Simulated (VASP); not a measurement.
# 2H-WTe2 monolayer and its bilayer, part 2 of 2

Aim: relax 2H-WTe2 monolayer, place its levels against the vacuum, then find how two sheets stack and bind.

VASP 6.6.1, plane waves and PAW; the level of theory is named at each step.

So far. Step 12 (A rigid stacking): Energy at zero smearing: -27.16813 eV.

## 13. Relaxing the bilayer

The lowest stacking relaxes at the monolayer's lattice.

INCAR

```
SYSTEM = Te2W
PREC = Normal
ENCUT = 350
EDIFF = 1E-07
NELM = 120
ISMEAR = 0
SIGMA = 0.03
LREAL = .FALSE.
ALGO = Fast
GGA = MK
AGGAC = 0
LUSE_VDW = .TRUE.
PARAM1 = 0.1234
PARAM2 = 1
LASPH = .TRUE.
NBANDS = 24
LORBIT = 11
LWAVE = .FALSE.
LCHARG = .FALSE.
KPAR = 4
IBRION = 2
NSW = 70
ISIF = 2
EDIFFG = -0.004
POTIM = 0.8
MAXMIX = 40
IDIPOL = 3
LDIPOL = .TRUE.
DIPOL = 0.5 0.5 0.5
```

POSCAR

```
Te2W
1.0
    3.5237480787      0.0000000000      0.0000000000
   -1.7618740393      3.0516553527      0.0000000000
    0.0000000000      0.0000000000     27.3830567304
W Te
2 4
Direct
    0.3333333300      0.6666666700      0.3769032900
    0.6666666700      0.3333333300      0.6230967100
    0.6666666700      0.3333333300      0.3104109300
    0.6666666700      0.3333333300      0.4433956500
    0.3333333300      0.6666666700      0.5566043500
    0.3333333300      0.6666666700      0.6895890700
```

KPOINTS

```
Automatic mesh
0
Gamma
12 12 1
0 0 0
```

PAW data sets: W and Te (PBE family, release 64).

Run with:

```bash
> mpirun -np 4 vasp_std
```

Run time: 15 min. Hardware: 4 MPI ranks of Intel Xeon Platinum 8259CL at 2.50GHz (Skylake/Cascade Lake), shared host; peak memory 1.7 GiB.

The steps of the relaxation:

| step | energy less that of the first step (eV) | largest force (eV/Å) |
| --- | --- | --- |
| 1 | 0.0000 | 0.1368 |
| 2 | -0.0032 | 0.1074 |
| 3 | -0.0038 | 0.1867 |
| 4 | -0.0059 | 0.1608 |
| 5 | -0.0097 | 0.2084 |
| 6 | -0.0063 | 0.5501 |
| 7 | -0.0102 | 0.2993 |
| 8 | -0.0112 | 0.2913 |
| 9 | -0.0140 | 0.2673 |
| 10 | -0.0189 | 0.2195 |
| 11 | -0.0259 | 0.1259 |
| 12 | -0.0299 | 0.0995 |
| 13 | -0.0301 | 0.0717 |
| 14 | -0.0305 | 0.0418 |
| 15 | -0.0307 | 0.0247 |
| 16 | -0.0307 | 0.0085 |
| 17 | -0.0307 | 0.0008 |

The atoms that moved most (Å):

| atom | dx | dy | dz | length |
| --- | --- | --- | --- | --- |
| W2 | 0.000 | 0.000 | 0.157 | 0.157 |
| W1 | 0.000 | 0.000 | -0.157 | 0.157 |
| Te3 | 0.000 | 0.000 | -0.156 | 0.156 |
| Te6 | 0.000 | 0.000 | 0.156 | 0.156 |
| Te5 | 0.000 | 0.000 | 0.154 | 0.154 |
| Te4 | 0.000 | 0.000 | -0.154 | 0.154 |

The relaxed structure:

```
W Te
1.0
     3.52375    0.00000    0.00000
    -1.76187    3.05166    0.00000
     0.00000    0.00000   27.38306
W Te
2 4
Direct
  0.33333 0.66667 0.37116
  0.66667 0.33333 0.62884
  0.66667 0.33333 0.30470
  0.66667 0.33333 0.43778
  0.33333 0.66667 0.56222
  0.33333 0.66667 0.69530
```

Numbers from this step:

```
electronic steps               : 205
free energy (TOTEN)            : -27.29 eV
Fermi energy                   : 1.412 eV
dipole moment                  : 0, 0, 0 e·Å
gap on the k-mesh              : 1.090 eV
least direct gap on the k-mesh : 1.090 eV
```

The run ended after 17 ionic steps, 0.031 eV below its first step, once the forces on the free atoms met EDIFFG = -0.004.

## 14. Levels and bands of the bilayer

The same static run as for one sheet shows what the neighbour does to the levels.

INCAR: that of step 13 with these lines changed.

```diff
@@ -3,3 +3,3 @@
 ENCUT = 350
-EDIFF = 1E-07
+EDIFF = 1E-06
 NELM = 120
@@ -20,8 +20,2 @@
 KPAR = 4
-IBRION = 2
-NSW = 70
-ISIF = 2
-EDIFFG = -0.004
-POTIM = 0.8
-MAXMIX = 40
 IDIPOL = 3
@@ -29 +23,4 @@
 DIPOL = 0.5 0.5 0.5
+LVHAR = .TRUE.
+LVACPOTAV = .TRUE.
+NEDOS = 1500
```

POSCAR

```
Te2W
1.0
    3.5237480787      0.0000000000      0.0000000000
   -1.7618740393      3.0516553527      0.0000000000
    0.0000000000      0.0000000000     27.3830567304
W Te
2 4
Direct
    0.3333333300      0.6666666700      0.3711587691
    0.6666666700      0.3333333300      0.6288412309
    0.6666666700      0.3333333300      0.3047003665
    0.6666666700      0.3333333300      0.4377765217
    0.3333333300      0.6666666700      0.5622234783
    0.3333333300      0.6666666700      0.6952996335
```

KPOINTS is that of step 13.

KPOINTS_OPT

```
Line mode
14
Line-mode
Reciprocal
  0.00000000   0.00000000   0.00000000 GAMMA
  0.50000000   0.00000000   0.00000000 M

  0.50000000   0.00000000   0.00000000 M
  0.33333333   0.33333333   0.00000000 K

  0.33333333   0.33333333   0.00000000 K
  0.00000000   0.00000000   0.00000000 GAMMA
```

Run with:

```bash
> mpirun -np 4 vasp_std
```

Run time: 1.7 min. Hardware: 4 MPI ranks; peak memory 1.8 GiB.

This step gave:

* electronic steps: 25
* Fermi energy: 1.394 eV
* least gap on mesh and path: 1.039 eV
* least direct gap on mesh and path: 1.090 eV
* vacuum levels: 6.078, 6.078 eV
* ionisation potentials of the upper and lower face: 4.814, 4.814 eV
* electron affinities of the upper and lower face: 3.775, 3.775 eV

The electronic bands at the labelled points (eV, zero at the valence-band top; v1 is the highest filled band, c1 the lowest empty one):

| point | v4 | v3 | v2 | v1 | c1 | c2 | c3 | c4 |
| --- | --- | --- | --- | --- | --- | --- | --- | --- |
| Γ | -0.90 | -0.90 | -0.78 | -0.11 | 3.04 | 3.04 | 3.11 | 3.11 |
| 0.46 of the way | -1.22 | -1.18 | -0.94 | -0.81 | 1.48 | 1.76 | 2.22 | 2.25 |
| M | -1.06 | -1.03 | -0.58 | -0.44 | 1.71 | 1.73 | 1.94 | 2.09 |
| 0.54 of the way | -1.96 | -1.83 | -0.43 | -0.27 | 1.51 | 1.56 | 2.12 | 2.27 |
| K | -1.96 | -1.96 | -0.15 | 0.00 | 1.09 | 1.09 | 1.66 | 2.22 |
| 0.54 of the way | -1.14 | -0.96 | -0.75 | -0.66 | 1.20 | 1.55 | 1.89 | 2.01 |
| Γ | -0.90 | -0.90 | -0.78 | -0.11 | 3.04 | 3.04 | 3.11 | 3.11 |

Of the projections kept (W, Te), the largest for each band there; the rest of the weight can lie on other orbitals:

| point | v4 | v3 | v2 | v1 | c1 | c2 | c3 | c4 |
| --- | --- | --- | --- | --- | --- | --- | --- | --- |
| Γ | W 0.76 | W 0.76 | W 0.87 | W 0.74 | Te 0.69 | Te 0.69 | Te 0.71 | Te 0.71 |
| M | W 0.74 | W 0.79 | Te 0.78 | Te 0.77 | W 0.97 | W 0.96 | W 0.92 | W 0.95 |
| K | Te 0.55 | Te 0.55 | W 0.87 | W 0.86 | W 0.97 | W 0.97 | W 0.78 | W 0.76 |
| Γ | W 0.76 | W 0.76 | W 0.87 | W 0.74 | Te 0.69 | Te 0.69 | Te 0.71 | Te 0.71 |

The planar average of the electrostatic potential oscillates, so the rows of the table below give means over windows of 1 Å about each position, cut where the curve ends. Its maxima inside the range that stand out by 2 % of the span (Å: eV): 9.3: -4.20, 11.0: -4.16, 13.7: 3.59, 16.4: -4.16, 18.0: -4.20. Its minima: 8.4: -18.6, 10.2: -7.20, 12.0: -18.6, 15.4: -18.6, 17.2: -7.20, 19.0: -18.6.

Zero at the Fermi level. Table of planar average of the electrostatic potential by height; means over each step:

| height (Å) | planar average of the electrostatic potential (eV) |
| --- | --- |
| 0 | 4.69 |
| 1 | 4.69 |
| 2 | 4.69 |
| 3 | 4.69 |
| 4 | 4.68 |
| 5 | 4.67 |
| 6 | 4.53 |
| 7 | 2.49 |
| 8 | -13.1 |
| 9 | -9.66 |
| 10 | -6.41 |
| 11 | -6.29 |
| 12 | -16.1 |
| 13 | -0.983 |
| 14 | 2.52 |
| 15 | -12.2 |
| 16 | -10.3 |
| 17 | -6.30 |
| 18 | -6.04 |
| 19 | -16.1 |
| 20 | -1.75 |
| 21 | 4.27 |
| 22 | 4.65 |
| 23 | 4.68 |
| 24 | 4.68 |
| 25 | 4.69 |
| 26 | 4.69 |
| 27 | 4.69 |

Density of states in the PAW spheres, an atom over height of the layer and energy from the Fermi level.

Values in states/eV, 22 rows by 6 columns, each cell a mean:
```
0.00 0.00 0.00 0.00 0.00 0.00
0.00 0.02 0.00 0.00 0.02 0.00
0.11 0.78 0.17 0.17 0.78 0.11
0.40 1.68 0.39 0.39 1.68 0.40
0.36 1.11 0.33 0.33 1.11 0.36
0.55 1.33 0.52 0.52 1.33 0.55
0.65 1.35 0.67 0.67 1.35 0.65
0.29 0.78 0.32 0.32 0.78 0.29
0.43 1.05 0.43 0.43 1.05 0.43
0.41 0.66 0.36 0.36 0.66 0.41
0.46 0.73 0.40 0.40 0.73 0.46
0.44 0.71 0.45 0.45 0.71 0.44
0.29 0.40 0.27 0.27 0.40 0.29
0.37 0.51 0.36 0.36 0.51 0.37
0.33 0.52 0.36 0.36 0.52 0.33
0.25 0.43 0.28 0.28 0.43 0.25
0.13 0.22 0.16 0.16 0.22 0.13
0.05 0.08 0.06 0.06 0.08 0.05
0.00 0.00 0.00 0.00 0.00 0.00
0.00 0.00 0.00 0.00 0.00 0.00
0.00 0.00 0.00 0.00 0.00 0.00
0.00 0.00 0.00 0.00 0.00 0.00
```
Columns: height of the layer (Å) from 8.3 to 19 (not evenly spaced); rows upwards: energy from the Fermi level (eV) from -7.9 to 0.5.

The map of layer states is cut here 0.5 eV above the Fermi level, so it leaves out the states above that.

The vacuum level lies 4.81 eV above the highest filled level at the upper face; both faces agree, as the slab has next to no dipole.

The program found no field-free point at its default tolerance, but its printed level agrees with the flat part of the planar average.

## 15. Derived quantities

This step: monolayer and bilayer, optB86b-vdW; plane waves and PAW (VASP 6.6.1).

This step runs nothing: it gathers the runs above.

This step gave:

| Property | Result |
| --- | --- |
| polarisability per area of the slab or monolayer | 0.5055 Å |
| gap with spin orbit | 0.8239 eV |
| binding energy | -25.81 meV/Å² |
| interlayer gap | 3.408 Å |
| bilayer gap | 1.039 eV |
| bilayer level below vacuum | 4.814 eV |
| lattice a | 3.524 Å |
| lattice b | 3.524 Å |
| thickness | 3.642 Å |
| monolayer gap | 1.142 eV |
| ionisation potential at the upper face | 4.862 eV |

VASP counts both for electrons: a positive EFIELD is a field along -c, and a positive dipole, in electrons times A, points along -c. Field, by row:

| EFIELD (eV/Å) | dipole along z of the monolayer (e Å) | energy change of the monolayer (eV) |
| --- | --- | --- |
| -0.1 | -0.03775 | -0.001891 |
| 0 | 0 | 0 |
| 0.1 | 0.03775 | -0.001891 |

Rigid sheets, 3.1 Å apart. Stackings, by row:

| stacking | energy above the lowest (meV/Å²) |
| --- | --- |
| turned by 180 degrees, shift 0.00 0.00 | 0 |
| same orientation, shift 0.33 0.67 | 2.255 |
| turned by 180 degrees, shift 0.67 0.33 | 8.408 |
| turned by 180 degrees, shift 0.33 0.67 | 56.97 |
| same orientation, shift 0.00 0.00 | 62.71 |

The polarisability is the slope of the dipole against the field, as a volume for each unit of area.

## 16. What came out

| Item | Value |
| --- | --- |
| lattice a | 3.52 Å |
| monolayer gap | 1.14 eV |
| gap with spin orbit | 0.824 eV |
| binding energy | -25.8 meV/Å² |
| interlayer gap | 3.41 Å |
| bilayer gap | 1.04 eV |
| polarisability per area of the slab or monolayer | 0.506 Å |

**Reading.** The monolayer relaxes to a = 3.524 Å and has a gap of 1.14 eV (0.82 eV with spin-orbit coupling). The ionisation potential is 4.86 eV at both faces. Of 5 rigid stackings the lowest has the upper sheet turned by 180 degrees and shifted by (0.00, 0.00) in cell vectors, and the highest lies 62.7 meV/Å² above it. Relaxed, the sheets lie 3.41 Å apart and bind by 25.8 meV/Å². The next stacking lies close, and only the lowest was relaxed, so the order could change. The second sheet narrows the gap, to 1.04 eV. All runs are without spin polarisation. The bilayer keeps the monolayer's lattice, and only high-symmetry stackings were tried. Semilocal gaps are too small. Levels against the vacuum, binding and the bilayer's gap are without spin-orbit coupling.

[Lines on the potential files, build, host, timing and source positions are cut from VASP's logs without a mark.]

[Logs are printed without paths, hosts, clocks, repeated set-up lines and the standing remarks that a program may print on its own settings, such as how far it seeks lower states.]

[Hosts, paths, dates, database ids (printed as entryN), source tags and the programs' standing remarks are cut or masked in the printed files.]

[Runs that stopped without an error message from VASP are left out.]

[In band tables of VASP the shares of atoms and orbitals are scaled to a sum of 1 inside the atoms' spheres.]
